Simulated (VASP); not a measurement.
A convergence study with VASP on ZnS (zinc blende): a few settings are varied, all else stays as given below, so the limit is that of these other settings. The cell's lengths are 1 % over those of the tabulated start and one atom is moved, so it is off equilibrium.

```yaml
crystal:
  lattice:
    - [0.00000, 2.73205, 2.73205]
    - [2.73205, 0.00000, 2.73205]
    - [2.73205, 2.73205, 0.00000]
  atoms:
    - { symbol: Zn, position: [0.00000, 0.00000, 0.00000] }
    - { symbol: S, position: [0.23891, 0.26109, 0.26109] }
```

The numbers are results of PBE GGA, VASP's PBE PAW potentials (set 64) (plane waves; VASP 6.6.1), not measurements. The last row used: LREAL = Auto, 600 eV cut-off, 7×7×7 Γ-centred mesh, Gaussian smearing of 0.050 eV, potentials Zn S.

Gaps are read on the run's mesh, which can miss a band edge.

| setting | E (eV/atom) | pressure (GPa) | gap on the mesh (eV) | plane waves |
|---|---|---|---|---|
| ENCUT = 300, LREAL = .FALSE., PREC = Normal | -3.4200 | -0.66 | 1.920 | 531 |
| ENCUT = 400, LREAL = .FALSE., PREC = Normal | -3.4201 | -0.75 | 1.923 | 757 |
| ENCUT = 500, LREAL = .FALSE., PREC = Normal | -3.4207 | -0.50 | 1.925 | 1047 |
| ENCUT = 600, LREAL = .FALSE., PREC = Normal | -3.4208 | -0.50 | 1.925 | 1374 |
| ENCUT = 500, LREAL = .FALSE., PREC = Accurate | -3.4207 | -0.52 | 1.925 | 1047 |
| ENCUT = 600, LREAL = .FALSE., PREC = Accurate | -3.4208 | -0.51 | 1.925 | 1374 |
| ENCUT = 300, LREAL = Auto, PREC = Normal | -3.4205 | -0.67 | 1.919 | 531 |
| ENCUT = 400, LREAL = Auto, PREC = Normal | -3.4198 | -0.69 | 1.924 | 757 |
| ENCUT = 500, LREAL = Auto, PREC = Normal | -3.4211 | -0.45 | 1.925 | 1047 |
| ENCUT = 600, LREAL = Auto, PREC = Normal | -3.4212 | -0.48 | 1.925 | 1374 |
| ENCUT = 300, LREAL = Auto, PREC = Accurate | -3.4196 | -0.72 | 1.919 | 531 |
| ENCUT = 400, LREAL = Auto, PREC = Accurate | -3.4204 | -0.76 | 1.923 | 757 |
| ENCUT = 500, LREAL = Auto, PREC = Accurate | -3.4211 | -0.51 | 1.925 | 1047 |
| ENCUT = 600, LREAL = Auto, PREC = Accurate | -3.4210 | -0.53 | 1.925 | 1374 |

Left out are rungs that failed or repeat a setting and relaxations that didn't move; long series are thinned to 24 rows.

The compound is ZnS in the zinc blende structure. The cell was not relaxed at this level, it is distorted from the ideal structure.
